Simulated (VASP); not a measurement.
# Gap of InP, level by level, part 3 of 8

Wanted: bands and gap of InP from one functional after another. LASPH is on for some levels and off for others; the table marks which. The start is a cell from a database of measured crystal structures.

VASP 6.6.1, plane waves and PAW; the level of theory is named at each step.

Still holding for the runs below: Spin-orbit coupling is off here; it can split and shift levels that hold much weight on In by tenths of an eV or more.

So far, least gap on mesh and path (eV): step 2 (bands, level LDA, k 4×4×4) 0.469; step 3 (bands, level PBE, k 4×4×4) 0.676; step 4 (bands, level r2SCAN, k 4×4×4) 1.14.

## 5. Bands with TB-mBJ, k 4×4×4

This step: TB-mBJ; plane waves and PAW (In_d, P) (VASP 6.6.1).

TB-mBJ is a local potential fitted to gaps: it costs far less than a hybrid but gives no energy.

Input file INCAR:

```
SYSTEM = InP
PREC = Accurate
ENCUT = 400
EDIFF = 1E-06
NELM = 150
ISMEAR = 0
SIGMA = 0.02
LREAL = .FALSE.
ALGO = Normal
METAGGA = MBJ
LASPH = .TRUE.
NBANDS = 21
LORBIT = 11
LWAVE = .FALSE.
LCHARG = .FALSE.
KPAR = 4
```

Input file POSCAR:

```
InP
1.0
    0.0000000000      2.9343500000      2.9343500000
    2.9343500000      0.0000000000      2.9343500000
    2.9343500000      2.9343500000      0.0000000000
In P
1 1
Direct
    0.0000000000      0.0000000000      0.0000000000
    0.2500000000      0.2500000000      0.2500000000
```

Input file KPOINTS:

```
Automatic mesh
0
Gamma
4 4 4
0 0 0
```

Input file KPOINTS_OPT:

```
Line mode
16
Line-mode
Reciprocal
  0.00000000   0.00000000   0.00000000 GAMMA
  0.50000000   0.00000000   0.50000000 X

  0.50000000   0.00000000   0.50000000 X
  0.50000000   0.25000000   0.75000000 W

  0.50000000   0.25000000   0.75000000 W
  0.37500000   0.37500000   0.75000000 K

  0.37500000   0.37500000   0.75000000 K
  0.00000000   0.00000000   0.00000000 GAMMA

  0.00000000   0.00000000   0.00000000 GAMMA
  0.50000000   0.50000000   0.50000000 L

  0.50000000   0.50000000   0.50000000 L
  0.62500000   0.25000000   0.62500000 U

  0.62500000   0.25000000   0.62500000 U
  0.50000000   0.25000000   0.75000000 W

  0.50000000   0.25000000   0.75000000 W
  0.50000000   0.50000000   0.50000000 L

  0.50000000   0.50000000   0.50000000 L
  0.37500000   0.37500000   0.75000000 K

  0.62500000   0.25000000   0.62500000 U
  0.50000000   0.00000000   0.50000000 X
```

The projector-augmented-wave data sets are In_d and P (PBE family, release 64).

Run with:

```sh
$ mpirun -np 4 vasp_std
```

Numbers of over 12 decimals in the logs are rounded to 6 here.

What it wrote:

```text
[... set-up lines as in an earlier step ...]
 entering main loop
       N       E                     dE             d eps       ncg     rms          rms(c)
DAV:   1     0.431252944092E+03    0.43125E+03   -0.63125E+03   341   0.755E+02
DAV:   2     0.315420319045E+03   -0.11583E+03   -0.10870E+03   367   0.231E+02
DAV:   3     0.306972676592E+03   -0.84476E+01   -0.83744E+01   394   0.645E+01
DAV:   4     0.306753778383E+03   -0.21890E+00   -0.21863E+00   430   0.996E+00
[...]
DAV:  63     0.308696756552E+03   -0.10852E-04   -0.37992E-11   193   0.468E-05    0.168E-05
DAV:  64     0.308696749250E+03   -0.73019E-05   -0.58848E-11   183   0.437E-05    0.362E-05
DAV:  65     0.308696750022E+03    0.77173E-06   -0.11353E-11   183   0.230E-05
   1 F= 0.30869675E+03 E0= 0.30869675E+03  d E =-.153266E-34
 Start KPOINTS_OPT (optional k-point list driver)
k-point batch [1-8\160]
       N       E                     dE             ncg
DAV:   1     0.441254991150E+03   -0.11153E+03      341
DAV:   2    -0.545015413480E+03   -0.98627E+03      361
DAV:   3    -0.628258804430E+03   -0.83243E+02      376
DAV:   4    -0.630612421596E+03   -0.23536E+01      451
DAV:   5    -0.630689728218E+03   -0.77307E-01      398
DAV:   6    -0.630692675000E+03   -0.29468E-02      449
DAV:   7    -0.630692873550E+03   -0.19855E-03      492
DAV:   8    -0.630692874531E+03   -0.98093E-06      398
[...]
k-point batch [153-160\160]
       N       E                     dE             ncg
DAV:   1     0.296241846726E+03   -0.41097E+04      341
DAV:   2    -0.635962640506E+03   -0.93220E+03      349
DAV:   3    -0.717019598907E+03   -0.81057E+02      423
DAV:   4    -0.719249273682E+03   -0.22297E+01      409
DAV:   5    -0.719348430967E+03   -0.99157E-01      563
DAV:   6    -0.719349613685E+03   -0.11827E-02      417
DAV:   7    -0.719349681188E+03   -0.67503E-04      507
DAV:   8    -0.719349681400E+03   -0.21195E-06      354
```

It took 26 s on 4 MPI ranks of Intel Xeon 6975P-C (Granite Rapids), shared host; peak memory 0.61 GiB.

From OUTCAR (step 5):

```text
  Total      -70.9076244    -70.9076244    -70.9076244      0.0000000      0.0000000      0.0000000
  in kB    -2248.2146877  -2248.2146877  -2248.2146877      0.0000000      0.0000000      0.0000000
  external PRESSURE =   -2248.2146877 kB  Pullay stress =       0.0000000 kB

 POSITION                                       TOTAL-FORCE (eV/Angst)
 -----------------------------------------------------------------------------------
      0.00000      0.00000      0.00000         0.000000      0.000000      0.000000
      1.46717      1.46717      1.46717        -0.000000     -0.000000     -0.000000
 -----------------------------------------------------------------------------------
    total drift:                                0.000127      0.000127      0.000126

  FREE ENERGIE OF THE ION-ELECTRON SYSTEM (eV)
  ---------------------------------------------------
  free  energy   TOTEN  =       308.6967500215 eV

  energy  without entropy=      308.6967500215  energy(sigma->0) =      308.69675002

[... 2 parts as in an earlier step ...]

[... 1 further part left out ...]
[key lines of the parts left out:]
E-fermi :   5.2659
```

This functional is a potential without an energy, so its energies, forces and stress mean nothing and are not read.

The electronic bands at the labelled points (eV, zero at the valence-band top; v1 is the highest filled band, c1 the lowest empty one):

```
          point      v4     v3     v2     v1    c1    c2    c3     c4
              Γ  -11.27   0.00   0.00   0.00  1.68  4.74  4.74   4.74
0.53 of the way  -10.29  -3.23  -1.39  -1.39  3.12  3.83  7.23   7.23
              X   -9.01  -5.35  -2.15  -2.15  2.52  3.00  9.96  10.46
0.47 of the way   -8.98  -5.29  -2.41  -2.38  3.27  3.69  8.48   8.57
              W   -8.95  -5.20  -2.71  -2.63  4.86  5.01  6.28   6.88
0.47 of the way   -8.99  -5.20  -2.91  -2.20  3.89  5.04  6.96   7.53
              K   -9.03  -5.21  -3.01  -1.79  3.10  5.01  8.10   8.19
0.47 of the way  -10.21  -3.68  -1.96  -0.60  3.63  5.47  5.74   5.84
              Γ  -11.27   0.00   0.00   0.00  1.68  4.74  4.74   4.74
0.47 of the way  -10.69  -2.88  -0.46  -0.46  2.63  5.38  5.38   5.78
              L   -9.63  -5.33  -0.90  -0.90  2.33  5.42  5.42   7.96
0.53 of the way   -9.37  -5.16  -2.35  -1.31  3.42  5.20  6.48   7.58
              U   -9.03  -5.21  -3.01  -1.79  3.10  5.01  8.10   8.19
0.47 of the way   -9.00  -5.20  -2.94  -2.12  3.73  5.04  7.12   7.66
              W   -8.95  -5.20  -2.71  -2.63  4.86  5.01  6.28   6.88
0.47 of the way   -9.30  -5.14  -2.53  -1.56  3.95  4.84  6.52   7.91
              L   -9.63  -5.33  -0.90  -0.90  2.33  5.42  5.42   7.96
0.53 of the way   -9.37  -5.16  -2.35  -1.31  3.42  5.20  6.48   7.58
              K   -9.03  -5.21  -3.01  -1.79  3.10  5.01  8.10   8.19
      jump to U   -9.03  -5.21  -3.01  -1.79  3.10  5.01  8.10   8.19
0.47 of the way   -9.00  -5.31  -2.56  -2.04  2.80  3.64  9.05   9.26
              X   -9.01  -5.35  -2.15  -2.15  2.52  3.00  9.96  10.46
```

Of the projections kept (In, P), the largest for each band there, as a share of the weight inside these atoms' spheres; weight between the spheres isn't counted:

```csv
point,v4,v3,v2,v1,c1,c2,c3,c4
Γ,P 0.67,P 0.74,P 0.74,P 0.74,In 0.50,In 0.96,In 0.96,In 0.96
X,P 0.78,In 0.72,P 0.60,P 0.60,In 0.77,In 0.74,P 0.79,In 0.63
W,P 0.78,In 0.73,P 0.59,P 0.55,P 0.58,In 0.50,In 0.77,In 0.92
K,P 0.77,In 0.72,P 0.56,P 0.61,In 0.74,In 0.50,In 0.66,In 0.50
Γ,P 0.67,P 0.74,P 0.74,P 0.74,In 0.50,In 0.96,In 0.96,In 0.96
L,P 0.71,In 0.64,P 0.66,P 0.66,In 0.67,In 0.89,In 0.89,P 0.71
```

The electronic bands as a text plot (rows in eV, shown from -8.0 to 7.5 only):

```
    7.2 |    +      ++++  +            +     +  ++++        +
    6.5 |   +        ++    ++               +    ++ ++     +
    5.9 |                 ++++++      +    +       +  ++ ++
    5.2 | ++          ++++   ++++   +++++++++++++++++ ++++++++
    4.6 |++         +++        ++++++            +++++        +
    4.0 |  ++++     +  +   ++                        +
    3.3 |   ++ +++++    +++  +++            +++++     +   ++++ ++
    2.7 | ++  +++++             +   +++++ ++           + +    +++
    2.0 |+                       + +     +              +
    1.4 |                         +
    0.7 |
    0.1 |*                     ******
   -0.6 | **                 ** *  * *****
   -1.2 | ****            *** ***   *     ****       *******
   -1.9 |     ****      **   *              * ***   * *   * *****
   -2.5 |   *     ******   ** **     *       *   *****     *   *
   -3.2 |    *         ****           *       ***  *        ***
   -3.8 |     *              *
   -4.4 |      *           **          *
   -5.1 |       ***********             *************************
   -5.7 |
   -6.4 |
   -7.0 |
   -7.7 |
         Γ       X    W  K        Γ      L     U  W     L   K|U X
```

The gap is 1.68 eV, direct at Γ. Against LDA that is +1.21 eV; this run took 3.3 times the core time.

## 6. Bands with BLYP, k 4×4×4

This step: BLYP; plane waves and PAW (In_d, P) (VASP 6.6.1).

BLYP comes from molecular chemistry and underbinds dense solids.

Input file INCAR:

```
SYSTEM = InP
PREC = Accurate
ENCUT = 400
EDIFF = 1E-06
NELM = 100
ISMEAR = 0
SIGMA = 0.02
LREAL = .FALSE.
ALGO = Normal
GGA = B5
ALDAX = 1
AGGAX = 1
AGGAC = 1
ALDAC = 0
NBANDS = 21
LORBIT = 11
LWAVE = .FALSE.
LCHARG = .FALSE.
KPAR = 4
```

POSCAR is that of step 5.

KPOINTS is that of step 5.

KPOINTS_OPT is that of step 5.

Run with:

```sh
$ mpirun -np 4 vasp_std
```

What it wrote:

```text
[banner, memory and clock lines left out]
running    4 mpi-ranks, on    1 nodes
[...]
[... a notice as in an earlier step ...]

 LDA part: xc-table for (Slater(with rela. corr.)+VWN5), standard interpolation
 POSCAR, INCAR and KPOINTS ok, starting setup
[...]
entering main loop
       N       E                     dE             d eps       ncg     rms          rms(c)
DAV:   1     0.121191681803E+03    0.12119E+03   -0.64679E+03   341   0.767E+02
DAV:   2     0.214681796235E+01   -0.11904E+03   -0.11189E+03   351   0.237E+02
DAV:   3    -0.728118840964E+01   -0.94280E+01   -0.93378E+01   404   0.684E+01
DAV:   4    -0.752697837805E+01   -0.24579E+00   -0.24554E+00   386   0.108E+01
[...]
DAV:  10    -0.695766318432E+01   -0.82737E-04   -0.15547E-04   442   0.166E-01    0.933E-02
DAV:  11    -0.695768906514E+01   -0.25881E-04   -0.57907E-05   371   0.823E-02    0.307E-02
DAV:  12    -0.695768850510E+01    0.56004E-06   -0.30427E-06   411   0.120E-02
   1 F= -.69576885E+01 E0= -.69576885E+01  d E =-.686427E-33
 Start KPOINTS_OPT (optional k-point list driver)
k-point batch [1-8\160]
       N       E                     dE             ncg
DAV:   1     0.519305777581E+03   -0.33478E+02      349
DAV:   2    -0.465371967860E+03   -0.98468E+03      361
DAV:   3    -0.545733486631E+03   -0.80362E+02      376
DAV:   4    -0.548092687610E+03   -0.23592E+01      411
DAV:   5    -0.548210918097E+03   -0.11823E+00      482
DAV:   6    -0.548213445945E+03   -0.25278E-02      443
DAV:   7    -0.548213497232E+03   -0.51288E-04      473
DAV:   8    -0.548213498059E+03   -0.82658E-06      379
[...]
k-point batch [153-160\160]
       N       E                     dE             ncg
DAV:   1     0.378981808465E+03   -0.40270E+04      341
DAV:   2    -0.559802939750E+03   -0.93878E+03      362
DAV:   3    -0.639084910178E+03   -0.79282E+02      428
DAV:   4    -0.641282113450E+03   -0.21972E+01      399
DAV:   5    -0.641388985927E+03   -0.10687E+00      497
DAV:   6    -0.641392956093E+03   -0.39702E-02      436
DAV:   7    -0.641393020418E+03   -0.64325E-04      492
DAV:   8    -0.641393021815E+03   -0.13967E-05      374
DAV:   9    -0.641393021854E+03   -0.39807E-07      268
```

It took 11 s on 4 MPI ranks; peak memory 0.58 GiB; 40 s of CPU time.

Parts of OUTCAR (step 6):

```text
  Total        2.0906043      2.0906043      2.0906043      0.0000000      0.0000000      0.0000000
  in kB       66.2852163     66.2852163     66.2852163      0.0000000      0.0000000      0.0000000
  external PRESSURE =      66.2852163 kB  Pullay stress =       0.0000000 kB

 POSITION                                       TOTAL-FORCE (eV/Angst)
 -----------------------------------------------------------------------------------
      0.00000      0.00000      0.00000         0.000000      0.000000     -0.000000
      1.46717      1.46717      1.46717        -0.000000     -0.000000      0.000000
 -----------------------------------------------------------------------------------
    total drift:                                0.000000      0.000000     -0.000000

  FREE ENERGIE OF THE ION-ELECTRON SYSTEM (eV)
  ---------------------------------------------------
  free  energy   TOTEN  =        -6.9576885051 eV

  energy  without entropy=       -6.9576885051  energy(sigma->0) =       -6.95768851

[... 2 parts as in an earlier step ...]

[... 1 further part left out ...]
[key lines of the parts left out:]
E-fermi :   5.7817
```

At this level the cell is under a pressure of 6.6 GPa, so at these settings it is away from equilibrium.

Electronic bands along the path, in eV, zero at the valence-band top; v1 is the highest filled band, c1 the lowest empty one:

| point | v3 | v2 | v1 | c1 | c2 | c3 | c4 |
| --- | --- | --- | --- | --- | --- | --- | --- |
| Γ | 0.00 | 0.00 | 0.00 | 0.59 | 4.08 | 4.08 | 4.08 |
| 0.53 of the way | -3.60 | -1.50 | -1.50 | 2.44 | 3.10 | 6.59 | 6.59 |
| X | -5.77 | -2.29 | -2.29 | 1.87 | 2.32 | 9.20 | 9.50 |
| 0.47 of the way | -5.72 | -2.58 | -2.57 | 2.67 | 3.03 | 7.81 | 7.90 |
| W | -5.63 | -2.89 | -2.86 | 4.31 | 4.39 | 5.55 | 6.34 |
| 0.47 of the way | -5.63 | -3.13 | -2.37 | 3.27 | 4.43 | 6.31 | 6.94 |
| K | -5.64 | -3.24 | -1.92 | 2.42 | 4.40 | 7.50 | 7.61 |
| 0.47 of the way | -4.04 | -2.15 | -0.65 | 2.82 | 4.88 | 5.10 | 5.23 |
| Γ | 0.00 | 0.00 | 0.00 | 0.59 | 4.08 | 4.08 | 4.08 |
| 0.47 of the way | -3.21 | -0.50 | -0.50 | 1.75 | 4.75 | 4.75 | 5.14 |
| L | -5.71 | -0.97 | -0.97 | 1.46 | 4.84 | 4.84 | 7.21 |
| 0.53 of the way | -5.56 | -2.58 | -1.41 | 2.69 | 4.60 | 5.91 | 6.94 |
| U | -5.64 | -3.24 | -1.92 | 2.42 | 4.40 | 7.50 | 7.61 |
| 0.47 of the way | -5.63 | -3.16 | -2.29 | 3.09 | 4.42 | 6.48 | 7.06 |
| W | -5.63 | -2.89 | -2.86 | 4.31 | 4.39 | 5.55 | 6.34 |
| 0.47 of the way | -5.54 | -2.76 | -1.69 | 3.24 | 4.27 | 5.88 | 7.37 |
| L | -5.71 | -0.97 | -0.97 | 1.46 | 4.84 | 4.84 | 7.21 |
| 0.53 of the way | -5.56 | -2.58 | -1.41 | 2.69 | 4.60 | 5.91 | 6.94 |
| K | -5.64 | -3.24 | -1.92 | 2.42 | 4.40 | 7.50 | 7.61 |
| jump to U | -5.64 | -3.24 | -1.92 | 2.42 | 4.40 | 7.50 | 7.61 |
| 0.47 of the way | -5.73 | -2.75 | -2.18 | 2.14 | 3.00 | 8.33 | 8.60 |
| X | -5.77 | -2.29 | -2.29 | 1.87 | 2.32 | 9.20 | 9.50 |

Of the projections kept (In, P), the largest for each band there, as a share of the weight inside these atoms' spheres; weight between the spheres isn't counted:

```
point       v3      v2      v1       c1       c2       c3       c4
    Γ   P 0.76  P 0.76  P 0.76  In 0.51  In 0.96  In 0.96  In 0.96
    X  In 0.76  P 0.60  P 0.60  In 0.76  In 0.70   P 0.81  In 0.60
    W  In 0.77  P 0.59  P 0.54   P 0.54   P 0.63  In 0.76  In 0.94
    K  In 0.76  P 0.56  P 0.61  In 0.72   P 0.54  In 0.64  In 0.55
    Γ   P 0.76  P 0.76  P 0.76  In 0.51  In 0.96  In 0.96  In 0.96
    L  In 0.66  P 0.66  P 0.66  In 0.65  In 0.86  In 0.86   P 0.72
```

The electronic bands as a text plot (rows in eV, shown from -5.8 to 6.6 only):

```
    6.3 |            +++               +     +   ++
    5.8 |   +        ++    ++               +    +  ++     +
    5.3 |                 ++++++      +    +      ++  ++  +
    4.8 | ++             +   ++ +    +++++++ ++        +++ +++
    4.3 |+           ++++     +++++++       +  ++++++++   +
    3.8 | +         +                            + ++         +
    3.2 |  ++++     +  +                             +
    2.7 |   +  +   +    +++++++             +++ +     +    +++ +
    2.2 |  + ++++++            +           +   +          +   +++
    1.7 | +     ++              +   +++++++            +++      +
    1.2 |                          +
    0.7 |+                       ++
    0.1 |*                      ****
   -0.4 |***                  ****  ***
   -0.9 |   *               ** *   *   *****           ***
   -1.4 | *  *            **  * *          ***       *** ***
   -1.9 |  *  **        **   *      *         **    * *   * ***
   -2.4 |   *   ****   *       *            *   ** * *     *   **
   -2.9 |           ****   ** *      *       *  *****       * *
   -3.5 |    *          ***           *       **             *
   -4.0 |     *              *
   -4.5 |                              *
   -5.0 |      *           **           *
   -5.5 |       ***********              ************************
         Γ       X    W  K        Γ      L     U  W     L   K|U X
```

The gap is 0.59 eV, direct at Γ. Against LDA that is +0.12 eV; this run took 1.4 times the core time.

(Part 3 of 8 ends here.)

[Lines on the potential files, build, host, timing and source positions are cut from VASP's logs without a mark.]

[Logs are printed without paths, hosts, clocks, repeated set-up lines and the standing remarks that a program may print on its own settings, such as how far it seeks lower states.]

[Hosts, paths, dates, database ids (printed as entryN), source tags and the programs' standing remarks are cut or masked in the printed files.]

[A measured line is paired with the nearest computed mode of its activity, which favours agreement.]

[In band tables of VASP the shares of atoms and orbitals are scaled to a sum of 1 inside the atoms' spheres.]
